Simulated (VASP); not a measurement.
# CaBeNCl (R3m) in VASP: single point with PBE

Aim: the single point of CaBeNCl with PBE.

Everything below comes from runs of VASP 6.6.1. Logs are shortened: lines on timing, memory, paths and dates and some standing lists are left out, and cuts for length are marked.

## Step 1: The crystal as given

Symmetry: R3m, No. 160, trigonal system. Conventional cell: a = 3.199 Å, b = 3.199 Å, c = 18.785 Å, α = 90.00°, β = 90.00°, γ = 120.00°. Around Ca (site symmetry 3m) lie 3 N at 2.39 Å and 3 Cl at 2.66 Å and 3 Be at 2.72 Å. Be (site symmetry 3m) has 3 N at 1.91 Å as nearest neighbours. N (site symmetry 3m) is surrounded by 3 Be at 1.91 Å. Cl (site symmetry 3m) is surrounded by 3 Ca at 2.66 Å and 3 Be at 3.00 Å.

The cell was built by a generator and needn't be a form met in nature.

## Step 2: Single point, PBE

INCAR

```
SYSTEM = CaBeNCl
PREC = Accurate ; ENCUT = 520
EDIFF = 1E-6 ; ISMEAR = 0
SIGMA = 0.01 ; LREAL = .False.
LASPH = .True. ; NELM = 80
ALGO = Normal ; ISIF = 2
LWAVE = .False. ; LCHARG = .False.
GGA = PE ; NBANDS = 20
```

KPOINTS

```
regular mesh
0
Gamma
  8 8 8
  0 0 0
```

POSCAR

```
CaBeNCl
1.0
    3.1990340650      0.0000000000      0.0000000000
    1.5995170320      2.7704447680      0.0000000000
    1.5995170320     -0.9234815890      6.2616805880
Ca Be N Cl
1 1 1 1
Direct
    0.5407844040      0.2296077980      0.6888233940
    0.4197514480      0.7901242760      0.3703728280
    0.0352587908      0.4823706046      0.4471118138
    0.0042053572      0.9978973214      0.9936919642
```

Potentials or basis: VASP PAW PBE potentials, release 64 (Ca_sv, Be, N, Cl).

Run with:

```sh
$ cat potpaw_PBE.64/Ca_sv/POTCAR potpaw_PBE.64/Be/POTCAR potpaw_PBE.64/N/POTCAR potpaw_PBE.64/Cl/POTCAR > POTCAR
$ mpirun -np 1 vasp_std > vasp.out
```

OUTCAR:

```text
SYSTEM = CaBeNCl
   PREC = Accurate
   ENCUT = 520
   EDIFF = 1E-6
   ISMEAR = 0
   LREAL = .False.
   LASPH = .True.
   NELM = 80
   ISIF = 2
   GGA = PE

 ion  position               nearest neighbor table
   1  0.541  0.230  0.689-   3 2.39   3 2.39   3 2.39   4 2.66   4 2.66   4 2.66   2 2.72   2 2.72
                             2 2.72
   2  0.420  0.790  0.370-   3 1.91   3 1.91   3 1.91   1 2.72   1 2.72   1 2.72
   3  0.035  0.482  0.447-   2 1.91   2 1.91   2 1.91   1 2.39   1 2.39   1 2.39
   4  0.004  0.998  0.994-   1 2.66   1 2.66   1 2.66

  LATTYP: Found a trigonal (rhomboedric) cell.
 ALAT       =     6.5283931232
 COS(alpha) =     0.8799408853

  Lattice vectors:

 A1 = (  -0.0000000010,   1.8469631790,   6.2616805880)
 A2 = (  -1.5995170330,  -0.9234815890,   6.2616805880)
 A3 = (   1.5995170320,  -0.9234815890,   6.2616805880)

Analysis of symmetry for initial positions (statically):
=====================================================================
 Subroutine PRICEL returns:
 Original cell was already a primitive cell.

 Routine SETGRP: Setting up the symmetry group for a
 trigonal (rhombohedral) supercell.

 Subroutine GETGRP returns: Found  6 space group operations
 (whereof  6 operations were pure point group operations)
 out of a pool of 12 trial point group operations.

The static configuration has the point symmetry C_3v.

Analysis of symmetry for dynamics (positions and initial velocities):
=====================================================================
 Subroutine PRICEL returns:
 Original cell was already a primitive cell.

 Routine SETGRP: Setting up the symmetry group for a
 trigonal (rhombohedral) supercell.

 Subroutine GETGRP returns: Found  6 space group operations
 (whereof  6 operations were pure point group operations)
 out of a pool of 12 trial point group operations.

The dynamic configuration has the point symmetry C_3v.

 Subroutine INISYM returns: Found  6 space group operations
 (whereof  6 operations are pure point group operations),
 and found     1 'primitive' translations

----------------------------------------------------------------------------------------

                                     Primitive cell

  volume of cell :      55.4957

  direct lattice vectors                    reciprocal lattice vectors
     3.199034065  0.000000000  0.000000000     0.312594358 -0.180476437 -0.106467690
     1.599517032  2.770444768  0.000000000     0.000000000  0.360952874  0.053233845
     1.599517032 -0.923481589  6.261680588     0.000000000  0.000000000  0.159701535

  length of vectors
     3.199034065  3.199034065  6.528393123     0.376327445  0.364857259  0.159701535

  position of ions in fractional coordinates (direct lattice)
     0.540784404  0.229607798  0.688823394
     0.419751448  0.790124276  0.370372828
     0.035258791  0.482370605  0.447111814
     0.004205357  0.997897321  0.993691964

  ion indices of the primitive-cell ions
   primitive index   ion index
                 1           1
                 2           2
                 3           3
                 4           4

----------------------------------------------------------------------------------------

 KPOINTS: regular mesh

Automatic generation of k-mesh.
 Grid dimensions read from file:
 generate k-points for:    8    8    8

 Generating k-lattice:

  Cartesian coordinates                     Fractional coordinates (reciprocal lattice)
     0.039074295 -0.022559555 -0.013308461     0.125000000  0.000000000  0.000000000
     0.000000000  0.045119109  0.006654231     0.000000000  0.125000000  0.000000000
     0.000000000  0.000000000  0.019962692     0.000000000  0.000000000  0.125000000

  Length of vectors
     0.047040931  0.045607157  0.019962692

  Shift w.r.t. Gamma in fractional coordinates (k-lattice)
     0.000000000  0.000000000  0.000000000

 Subroutine IBZKPT returns following result:
 ===========================================

 Found     65 irreducible k-points:

 Following reciprocal coordinates:
            Coordinates               Weight
  0.000000  0.000000  0.000000      1.000000
  0.125000  0.000000  0.000000      6.000000
  0.250000  0.000000  0.000000      6.000000
  0.375000  0.000000  0.000000      6.000000
  0.500000  0.000000  0.000000      3.000000
  0.000000  0.125000 -0.000000      6.000000
[... 16 lines left out ...]
  0.250000  0.000000  0.125000      6.000000
  0.375000  0.000000  0.125000      6.000000
 [... further k-points ...]
   k-points           NKPTS =     65   k-points in BZ     NKDIM =     65   number of bands    NBANDS=     20
   number of dos      NEDOS =    301   number of ions     NIONS =      4
   total plane-waves  NPLWV =  28800
   dimension x,y,z NGX =    24 NGY =   24 NGZ =   50
   dimension x,y,z NGXF=    48 NGYF=   48 NGZF=  100
   ions per type =               1   1   1   1
   NGX,Y,Z   is equivalent  to a cutoff of  12.47, 12.47, 12.73 a.u.
   NGXF,Y,Z  is equivalent  to a cutoff of  24.94, 24.94, 25.47 a.u.
 SYSTEM =  CaBeNCl
   PREC   = accura    normal or accurate (medium, high low for compatibility)
   ISTART =      0    job   : 0-new  1-cont  2-samecut
   ICHARG =      2    charge: 1-file 2-atom 10-const
   ISPIN  =      1    spin polarized calculation?
   LNONCOLLINEAR =      F non collinear calculations
   LSORBIT =      F    spin-orbit coupling
   LASPH  =      T    aspherical Exc in radial PAW
   ENCUT  =  520.0 eV  38.22 Ry    6.18 a.u.   5.95  5.95 12.14*2*pi/ulx,y,z
   NELM   =     80;   NELMIN=  2; NELMDL= -5     # of ELM steps
   EDIFF  = 0.1E-05   stopping-criterion for ELM
   LREAL  =      F    real-space projection
   EDIFFG = 0.1E-04   stopping-criterion for IOM
   NSW    =      0    number of steps for IOM
   IBRION =     -1    ionic relax: 0-MD 1-quasi-New 2-CG
   NFREE  =      0    steps in history (QN), initial steepest desc. (CG)
   ISIF   =      2    stress and relaxation
   ISYM   =      2    0-nonsym 1-usesym 2-fastsym
   POTIM  = 0.5000    time-step for ionic-motion
   TEBEG  =    0.0;   TEEND  =   0.0 temperature during run
   PSTRESS=    0.0 pullay stress
   NELECT =      24.0000    total number of electrons
   NUPDOWN=      -1.0000    fix difference up-down
   EMIN   =  10.00;   EMAX   =-10.00  energy-range for DOS
   EFERMI =   0.00;   METHOD = LEGACY
   ISMEAR =     0;   SIGMA  =   0.01  broadening in eV -4-tet -1-fermi 0-gaus
   EFERMI_NEDOS =   21; number of points for ismear=-14 and -15
   IALGO  =     38    algorithm
   IMIX   =      4    mixing-type and parameters
     AMIX     =   0.40;   BMIX     =  1.00
     AMIX_MAG =   1.60;   BMIX_MAG =  1.00
  volume/ion in A,a.u.               =      13.87        93.63
  Fermi-wavevector in a.u.,A,eV,Ry     =   1.238014  2.339507 20.853353  1.532678
  Thomas-Fermi vector in A             =   2.372557
   LORBIT       =      0    0 simple, 1 ext, 2 COOP (PROOUT), +10 PAW based schemes
   GGA     = PE    functional components
   LHFCALC =     F    Hartree Fock is set to
   AEXX    =    0.0000 exact exchange contribution
   IVDW    =     0    specifies the selected vdW correction
   LEPSILON=     F    determine dielectric tensor
   LRPA    =     F    only Hartree local field effects (RPA)
 non-spin polarized calculation
 Gauss-broadening in eV      SIGMA  =   0.01
  energy-cutoff  :      520.00
  volume of cell :       55.50
 maximum number of plane-waves:      1511
   NGX = 11   NGY = 11   NGZ = 25

 number of electron      24.0000000 magnetization

 Free energy of the ion-electron system (eV)
  ---------------------------------------------------
  ext. energy  EPLUGINS =         0.00000000
  ---------------------------------------------------
  free energy    TOTEN  =       -19.80990677 eV

  energy without entropy =      -19.80990677  energy(sigma->0) =      -19.80990677

 E-fermi :   3.6952     XC(G=0): -10.2592

 val. band max:        3.6179252465   @ k =   0.0000   0.0000   0.0000
 cond. band min:       5.9980237992   @ k =   0.5000   0.0000   0.0000
 fundamental gap:      2.3800985527
 Fermi energy:         3.6952193688

 k-point     1 :       0.0000    0.0000    0.0000
  band No.  band energies     occupation
      1     -34.9409      2.00000
      2     -16.2725      2.00000
      3     -15.7010      2.00000
      4     -15.7010      2.00000
      5     -11.2477      2.00000
      6      -8.5701      2.00000
[... 12 lines left out ...]
     19      10.7419      0.00000
     20      12.7491      0.00000

 k-point     2 :       0.1250    0.0000    0.0000
  band No.  band energies     occupation
      1     -34.9220      2.00000
      2     -16.2230      2.00000
      3     -15.8523      2.00000
      4     -15.7289      2.00000
      5     -11.1004      2.00000
      6      -8.5123      2.00000
[... 12 lines left out ...]
     19      11.2261      0.00000
     20      12.9914      0.00000

 k-point     3 :       0.2500    0.0000    0.0000
  band No.  band energies     occupation
      1     -34.8761      2.00000
      2     -16.2016      2.00000
      3     -16.0924      2.00000
      4     -15.7954      2.00000
      5     -10.7528      2.00000
      6      -8.3421      2.00000
[... 12 lines left out ...]
     19      11.6263      0.00000
     20      13.2841      0.00000

 k-point     4 :       0.3750    0.0000    0.0000
  band No.  band energies     occupation
      1     -34.8297      2.00000
      2     -16.5132      2.00000
      3     -15.9683      2.00000
      4     -15.8608      2.00000
      5     -10.4133      2.00000
      6      -8.1056      2.00000
[... 429 lines left out ...]
 k-point    23 :       0.2500    0.0000    0.1250
  band No.  band energies     occupation
      1     -34.8761      2.00000
      2     -16.2012      2.00000
      3     -16.0914      2.00000
      4     -15.7953      2.00000
      5     -10.7663      2.00000
      6      -8.3229      2.00000
[... 12 lines left out ...]
     19      11.8014      0.00000
     20      13.0224      0.00000

 k-point    24 :       0.3750    0.0000    0.1250
  band No.  band energies     occupation
      1     -34.8297      2.00000
      2     -16.5132      2.00000
      3     -15.9673      2.00000
      4     -15.8608      2.00000
      5     -10.4202      2.00000
      6      -8.1009      2.00000
[... 12 lines left out ...]
     19      12.2797      0.00000
     20      13.1027      0.00000

 [... further k-points ...]
[... 5 lines left out ...]
  --------------------------------------------------------------------------------------
  -------------------------------------------------------------------------------------
  Total        1.3386244      1.3386244      1.4517545     -0.0000000      0.0000000     -0.0000000
  in kB       38.6464881     38.6464881     41.9125889     -0.0000000      0.0000000     -0.0000000
  external PRESSURE =      39.7351884 kB  Pullay stress =       0.0000000 kB

 VOLUME and BASIS-vectors are now :
 -----------------------------------------------------------------------------
  energy-cutoff  :      520.00
  volume of cell :       55.50
      direct lattice vectors                 reciprocal lattice vectors
     3.199034065  0.000000000  0.000000000     0.312594358 -0.180476437 -0.106467690
     1.599517032  2.770444768  0.000000000     0.000000000  0.360952874  0.053233845
     1.599517032 -0.923481589  6.261680588     0.000000000  0.000000000  0.159701535

 POSITION                                       TOTAL-FORCE (eV/Angst)
 -----------------------------------------------------------------------------------
      3.19903      0.00000      4.31319        -0.000000      0.000000      0.048500
      3.19903      1.84696      2.31916        -0.000000      0.000000      0.001970
      1.59952      0.92348      2.79967         0.000000     -0.000000     -0.178931
      3.19903      1.84696      6.22218        -0.000000      0.000000      0.128461
 -----------------------------------------------------------------------------------
    total drift:                                0.000007     -0.000004     -0.000476

  FREE ENERGIE OF THE ION-ELECTRON SYSTEM (eV)
  ---------------------------------------------------
  free  energy   TOTEN  =       -19.8099067746 eV

  energy  without entropy=      -19.8099067746  energy(sigma->0) =      -19.80990677
```

It took 48 s on 1 thread of Intel Xeon Platinum 8488C (Sapphire Rapids), shared host; peak memory 0.23 GiB.

What came out:

```
Free energy            : -19.8099 eV
Pressure               : 4.0 GPa
Largest force          : 0.179 eV/Å
Band gap on the k mesh : 2.38 eV, indirect (least direct gap 2.97 eV)
```

Forces in eV/Å, atoms in the order of the input:
```
Ca   0.000  0.000  0.049
Be   0.000  0.000  0.002
N    0.000  0.000 -0.179
Cl   0.000  0.000  0.128
```

A k mesh can miss the band edges. As with any semilocal functional, this PBE gap is likely too small.
